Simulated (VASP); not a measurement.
# ReTc (P4/mmm) in VASP: single point with r2SCAN

Aim: the single point of ReTc with r2SCAN.

Program: VASP 6.6.1. These are calculated values, not measurements. Logs are shortened: lines on timing, memory, paths and dates and some standing lists are left out, and cuts for length are marked.

## 1. The cell of the first run

Symmetry: P4/mmm, No. 123, tetragonal system. The conventional cell has a = 2.740 Å, b = 2.740 Å, c = 3.865 Å, α = 90.00°, β = 90.00°, γ = 90.00°. Within 3.6 Å of Re (site symmetry 4/mmm) lie 8 Tc at 2.74 Å and 4 Re at 2.74 Å. Within 3.6 Å of Tc (site symmetry 4/mmm) lie 8 Re at 2.74 Å and 4 Tc at 2.74 Å.

## 2. Single point, r2SCAN

POSCAR reads:

```
ReTc
1.0
    3.8653356691      0.0000000000      0.0000000000
    0.0000000000      3.8747197155      0.0000000000
    0.0000000000      0.0000000000      3.8747197155
Re Tc
2 2
Direct
    0.0000000000      0.0000000000      0.0000000000
    0.0000000000      0.5000000000      0.5000000000
    0.5000000000      0.0000000000      0.5000000000
    0.5000000000      0.5000000000      0.0000000000
```

INCAR.step1 reads:

```
PREC     = Accurate       # precision mode
ENCUT    = 520            # plane-wave cutoff, eV
ISMEAR   = 0              # smearing method
SIGMA    = 0.1            # smearing width, eV
LREAL    = False          # projectors in reciprocal space
LASPH    = True           # aspherical terms in the spheres
NELM     = 100            # most SCF steps
NBANDS   = 28             # bands
GGA      = PE             # functional
ALGO     = Normal         # electronic algorithm
EDIFF    = 1E-4           # SCF threshold, eV
LWAVE    = True           # write WAVECAR
LCHARG   = False          # write CHGCAR
```

INCAR.step2 reads:

```
PREC     = Accurate       # precision mode
ENCUT    = 520            # plane-wave cutoff, eV
EDIFF    = 1E-7           # SCF threshold, eV
ISMEAR   = 0              # smearing method
SIGMA    = 0.1            # smearing width, eV
LREAL    = False          # projectors in reciprocal space
LASPH    = True           # aspherical terms in the spheres
NELM     = 100            # most SCF steps
ALGO     = Normal         # electronic algorithm
ISIF     = 2              # what is computed and relaxed
LWAVE    = False          # write WAVECAR
LCHARG   = False          # write CHGCAR
METAGGA  = R2SCAN         # meta-GGA
LMIXTAU  = True         
NBANDS   = 28             # bands
ISTART   = 1
```

KPOINTS reads:

```
regular mesh
0
Gamma
  6 6 6
```

Potentials or basis: VASP PAW PBE potentials, release 64 (Re, Tc_pv).

On the command line:

```console
$ cat potpaw_PBE.64/Re/POTCAR potpaw_PBE.64/Tc_pv/POTCAR > POTCAR
$ cp INCAR.step1 INCAR
$ mpirun -np 1 vasp_std > vasp.out
$ cp INCAR.step2 INCAR
$ mpirun -np 1 vasp_std > vasp.out
```

OUTCAR:

```text
PREC = Accurate
   ENCUT = 520
   EDIFF = 1E-7
   ISMEAR = 0
   LREAL = False
   LASPH = True
   NELM = 100
   ISIF = 2
   METAGGA = R2SCAN
   ISTART = 1

 ion  position               nearest neighbor table
   1  0.000  0.000  0.000-   3 2.74   4 2.74   3 2.74   4 2.74   3 2.74   4 2.74   3 2.74   4 2.74
                             2 2.74   2 2.74   2 2.74   2 2.74
   2  0.000  0.500  0.500-   3 2.74   4 2.74   4 2.74   3 2.74   3 2.74   4 2.74   4 2.74   3 2.74
                             1 2.74   1 2.74   1 2.74   1 2.74
   3  0.500  0.000  0.500-   1 2.74   2 2.74   1 2.74   2 2.74   1 2.74   2 2.74   1 2.74   2 2.74
                             4 2.74   4 2.74   4 2.74   4 2.74
   4  0.500  0.500  0.000-   1 2.74   2 2.74   2 2.74   1 2.74   1 2.74   2 2.74   2 2.74   1 2.74
                             3 2.74   3 2.74   3 2.74   3 2.74

  LATTYP: Found a simple tetragonal cell.
 ALAT       =     3.8747197155
 C/A-ratio  =     0.9975781354

  Lattice vectors:

 A1 = (   0.0000000000,   3.8747197155,   0.0000000000)
 A2 = (   0.0000000000,   0.0000000000,   3.8747197155)
 A3 = (   3.8653356691,   0.0000000000,   0.0000000000)

Analysis of symmetry for initial positions (statically):
=====================================================================
 Subroutine PRICEL returns following result:

  LATTYP: Found a simple tetragonal cell.
 ALAT       =     2.7398405860
 C/A-ratio  =     1.4107885287

  Lattice vectors:

 A1 = (   0.0000000000,   1.9373598577,  -1.9373598577)
 A2 = (   0.0000000000,   1.9373598577,   1.9373598577)
 A3 = (   3.8653356691,   0.0000000000,   0.0000000000)

   2 primitive cells build up your supercell.

 Routine SETGRP: Setting up the symmetry group for a
 simple tetragonal supercell.

 Subroutine GETGRP returns: Found 16 space group operations
 (whereof 16 operations were pure point group operations)
 out of a pool of 16 trial point group operations.

The static configuration has the point symmetry D_4h.

Analysis of symmetry for dynamics (positions and initial velocities):
=====================================================================
 Subroutine PRICEL returns following result:

  LATTYP: Found a simple tetragonal cell.
 ALAT       =     2.7398405860
 C/A-ratio  =     1.4107885287

  Lattice vectors:

 A1 = (   0.0000000000,   1.9373598577,  -1.9373598577)
 A2 = (   0.0000000000,   1.9373598577,   1.9373598577)
 A3 = (   3.8653356691,   0.0000000000,   0.0000000000)

   2 primitive cells build up your supercell.

 Routine SETGRP: Setting up the symmetry group for a
 simple tetragonal supercell.

 Subroutine GETGRP returns: Found 16 space group operations
 (whereof 16 operations were pure point group operations)
 out of a pool of 16 trial point group operations.

The dynamic configuration has the point symmetry D_4h.

 Subroutine INISYM returns: Found 16 space group operations
 (whereof 16 operations are pure point group operations),
 and found     2 'primitive' translations

----------------------------------------------------------------------------------------

                                     Primitive cell

  volume of cell :      29.0160

  direct lattice vectors                    reciprocal lattice vectors
     0.000000000  1.937359858 -1.937359858     0.000000000  0.258083184 -0.258083184
     0.000000000  1.937359858  1.937359858     0.000000000  0.258083184  0.258083184
     3.865335669  0.000000000  0.000000000     0.258709744  0.000000000  0.000000000

  length of vectors
     2.739840586  2.739840586  3.865335669     0.364984739  0.364984739  0.258709744

  position of ions in fractional coordinates (direct lattice)
     0.000000000  0.000000000  0.000000000
     0.500000000  0.500000000  0.500000000

  ion indices of the primitive-cell ions
   primitive index   ion index
                 1           1
                 2           3

----------------------------------------------------------------------------------------

 KPOINTS: regular mesh

Automatic generation of k-mesh.
 Grid dimensions read from file:
 generate k-points for:    6    6    6

 Generating k-lattice:

  Cartesian coordinates                     Fractional coordinates (reciprocal lattice)
     0.043118291  0.000000000  0.000000000     0.166666667  0.000000000  0.000000000
     0.000000000  0.043013864  0.000000000     0.000000000  0.166666667  0.000000000
     0.000000000  0.000000000  0.043013864     0.000000000  0.000000000  0.166666667

  Length of vectors
     0.043118291  0.043013864  0.043013864

  Shift w.r.t. Gamma in fractional coordinates (k-lattice)
     0.000000000  0.000000000  0.000000000

 Subroutine IBZKPT returns following result:
 ===========================================

 Found     40 irreducible k-points:

 Following reciprocal coordinates:
            Coordinates               Weight
  0.000000  0.000000  0.000000      1.000000
  0.166667  0.000000  0.000000      2.000000
  0.333333  0.000000  0.000000      2.000000
  0.500000  0.000000  0.000000      1.000000
  0.000000  0.166667  0.000000      4.000000
  0.166667  0.166667  0.000000      8.000000
[... 16 lines left out ...]
  0.333333  0.333333  0.166667     16.000000
  0.500000  0.333333  0.166667      8.000000
 [... further k-points ...]
   k-points           NKPTS =     40   k-points in BZ     NKDIM =     40   number of bands    NBANDS=     28
   number of dos      NEDOS =    301   number of ions     NIONS =      4
   total plane-waves  NPLWV =  27000
   dimension x,y,z NGX =    30 NGY =   30 NGZ =   30
   dimension x,y,z NGXF=    60 NGYF=   60 NGZF=   60
   ions per type =               2   2
   NGX,Y,Z   is equivalent  to a cutoff of  12.90, 12.87, 12.87 a.u.
   NGXF,Y,Z  is equivalent  to a cutoff of  25.81, 25.74, 25.74 a.u.
 SYSTEM =  unknown system
   PREC   = accura    normal or accurate (medium, high low for compatibility)
   ISTART =      1    job   : 0-new  1-cont  2-samecut
   ICHARG =      0    charge: 1-file 2-atom 10-const
   ISPIN  =      1    spin polarized calculation?
   LNONCOLLINEAR =      F non collinear calculations
   LSORBIT =      F    spin-orbit coupling
   LASPH  =      T    aspherical Exc in radial PAW
   ENCUT  =  520.0 eV  38.22 Ry    6.18 a.u.   7.19  7.20  7.20*2*pi/ulx,y,z
   NELM   =    100;   NELMIN=  2; NELMDL=  0     # of ELM steps
   EDIFF  = 0.1E-06   stopping-criterion for ELM
   LREAL  =      F    real-space projection
   EDIFFG = 0.1E-05   stopping-criterion for IOM
   NSW    =      0    number of steps for IOM
   IBRION =     -1    ionic relax: 0-MD 1-quasi-New 2-CG
   NFREE  =      0    steps in history (QN), initial steepest desc. (CG)
   ISIF   =      2    stress and relaxation
   ISYM   =      2    0-nonsym 1-usesym 2-fastsym
   POTIM  = 0.5000    time-step for ionic-motion
   TEBEG  =    0.0;   TEEND  =   0.0 temperature during run
   PSTRESS=    0.0 pullay stress
   NELECT =      40.0000    total number of electrons
   NUPDOWN=      -1.0000    fix difference up-down
   EMIN   =  10.00;   EMAX   =-10.00  energy-range for DOS
   EFERMI =   0.00;   METHOD = LEGACY
   ISMEAR =     0;   SIGMA  =   0.10  broadening in eV -4-tet -1-fermi 0-gaus
   EFERMI_NEDOS =   21; number of points for ismear=-14 and -15
   IALGO  =     38    algorithm
   IMIX   =      4    mixing-type and parameters
     AMIX     =   0.40;   BMIX     =  1.00
     AMIX_MAG =   1.60;   BMIX_MAG =  1.00
  volume/ion in A,a.u.               =      14.51        97.90
  Fermi-wavevector in a.u.,A,eV,Ry     =   1.446124  2.732778 28.453522  2.091275
  Thomas-Fermi vector in A             =   2.564228
   LORBIT       =      0    0 simple, 1 ext, 2 COOP (PROOUT), +10 PAW based schemes
   METAGGA = R2SCAN    functional components
   LHFCALC =     F    Hartree Fock is set to
   AEXX    =    0.0000 exact exchange contribution
   IVDW    =     0    specifies the selected vdW correction
   LEPSILON=     F    determine dielectric tensor
   LRPA    =     F    only Hartree local field effects (RPA)
 non-spin polarized calculation
 Gauss-broadening in eV      SIGMA  =   0.10
  energy-cutoff  :      520.00
  volume of cell :       58.03
 maximum number of plane-waves:      1596
 NGX is ok and might be reduce to    30
   NGX = 15   NGY = 15   NGZ = 15

 number of electron      39.9999996 magnetization

 Free energy of the ion-electron system (eV)
  ---------------------------------------------------
  ext. energy  EPLUGINS =         0.00000000
  ---------------------------------------------------
  free energy    TOTEN  =      -156.60256011 eV

  energy without entropy =     -156.58370147  energy(sigma->0) =     -156.59313079

 E-fermi :  10.3334     XC(G=0): -15.0658

 val. band max:       10.3303354119   @ k =   0.0000   0.3333   0.1667
 cond. band min:      10.3388455431   @ k =   0.3333   0.0000   0.0000
 fundamental gap:      0.0085101312
 Fermi energy:        10.3334092255

 k-point     1 :       0.0000    0.0000    0.0000
  band No.  band energies     occupation
      1     -30.1376      2.00000
      2     -30.1376      2.00000
      3     -29.9261      2.00000
      4     -29.7852      2.00000
      5     -29.5219      2.00000
      6     -29.5219      2.00000
[... 20 lines left out ...]
     27      14.4512      0.00000
     28      14.4709      0.00000

 k-point     2 :       0.1667    0.0000    0.0000
  band No.  band energies     occupation
      1     -30.1407      2.00000
      2     -30.1407      2.00000
      3     -29.9386      2.00000
      4     -29.7910      2.00000
      5     -29.5231      2.00000
      6     -29.5231      2.00000
[... 20 lines left out ...]
     27      13.8227      0.00000
     28      15.1173      0.00000

 k-point     3 :       0.3333    0.0000    0.0000
  band No.  band energies     occupation
      1     -30.1470      2.00000
      2     -30.1470      2.00000
      3     -29.9636      2.00000
      4     -29.8026      2.00000
      5     -29.5254      2.00000
      6     -29.5254      2.00000
[... 616 lines left out ...]
      3     -29.8769      2.00000
      4     -29.8414      2.00000
      5     -29.8151      2.00000
      6     -29.5415      2.00000
[... 20 lines left out ...]
     27      13.5692      0.00000
     28      15.8178      0.00000

 k-point    24 :       0.5000    0.3333    0.1667
  band No.  band energies     occupation
      1     -30.1411      2.00000
      2     -29.9159      2.00000
      3     -29.8763      2.00000
      4     -29.8434      2.00000
      5     -29.8167      2.00000
      6     -29.5418      2.00000
[... 20 lines left out ...]
     27      14.1063      0.00000
     28      14.2700      0.00000

 [... further k-points ...]

------------------------ aborting loop because EDIFF is reached ----------------------------------------

  FORCE on cell =-STRESS in cart. coord.  units (eV):
  Direction    XX          YY          ZZ          XY          YZ          ZX
  --------------------------------------------------------------------------------------
  -------------------------------------------------------------------------------------
  Total        0.2307886      0.1165330      0.1165330      0.0000000      0.0000000      0.0000000
  in kB        6.3717276      3.2173018      3.2173018      0.0000000      0.0000000      0.0000000
  external PRESSURE =       4.2687771 kB  Pullay stress =       0.0000000 kB

 VOLUME and BASIS-vectors are now :
 -----------------------------------------------------------------------------
  energy-cutoff  :      520.00
  volume of cell :       58.03
      direct lattice vectors                 reciprocal lattice vectors
     3.865335669  0.000000000  0.000000000     0.258709744  0.000000000  0.000000000
     0.000000000  3.874719715  0.000000000     0.000000000  0.258083184  0.000000000
     0.000000000  0.000000000  3.874719715     0.000000000  0.000000000  0.258083184

 POSITION                                       TOTAL-FORCE (eV/Angst)
 -----------------------------------------------------------------------------------
      0.00000      0.00000      0.00000         0.000000      0.000000      0.000000
      0.00000      1.93736      1.93736         0.000000      0.000000      0.000000
      1.93267      0.00000      1.93736         0.000000     -0.000000     -0.000000
      1.93267      1.93736      0.00000         0.000000      0.000000      0.000000
 -----------------------------------------------------------------------------------
    total drift:                                0.000000      0.000000     -0.000000

  FREE ENERGIE OF THE ION-ELECTRON SYSTEM (eV)
  ---------------------------------------------------
  free  energy   TOTEN  =      -156.6025601119 eV

  energy  without entropy=     -156.5837014693  energy(sigma->0) =     -156.59313079
```

Run time: 6.3 min. Hardware: 1 thread of Oxide Virtual Turin-like, shared host; peak memory 0.17 GiB.

What came out:

- Free energy: -156.6026 eV
- Pressure: 0.4 GPa
- Band gap on the k mesh: zero (bands 20 and 21 overlap by 4.51 eV)

Stress tensor (GPa, compression positive):
```
0.64 0.00 0.00
0.00 0.32 0.00
0.00 0.00 0.32
```

Levels at points of the mesh, in eV from the Fermi level:
```tsv
k point	band 16	band 17	band 18	band 19	band 20	band 21	band 22	band 23	band 24	band 25
(0.00, 0.00, 0.00)	-1.92	1.07	1.16	3.15	3.39	3.39	3.45	3.49	3.57	3.76
(0.50, 0.00, 0.00)	-3.19	-1.03	-0.97	0.03	0.03	0.27	0.46	0.50	0.50	1.79
(0.00, 0.50, 0.00)	-3.18	-1.07	-1.07	0.26	0.26	0.27	0.27	0.38	0.38	2.20
(0.50, 0.50, 0.00)	-3.05	-2.85	-2.85	-0.51	-0.51	-0.23	-0.23	0.81	0.81	0.88
(0.00, 0.50, 0.50)	-2.96	-2.95	-2.95	-0.50	-0.50	-0.26	-0.26	0.56	0.56	1.14
(0.50, 0.50, 0.50)	-2.09	-2.06	-2.06	0.50	0.50	0.83	0.83	3.12	3.12	3.36
```

Caveat: the PAW data sets were made with another functional, which shifts forces and pressure a little; spin-orbit coupling is left out, which moves the levels of the heavy elements.
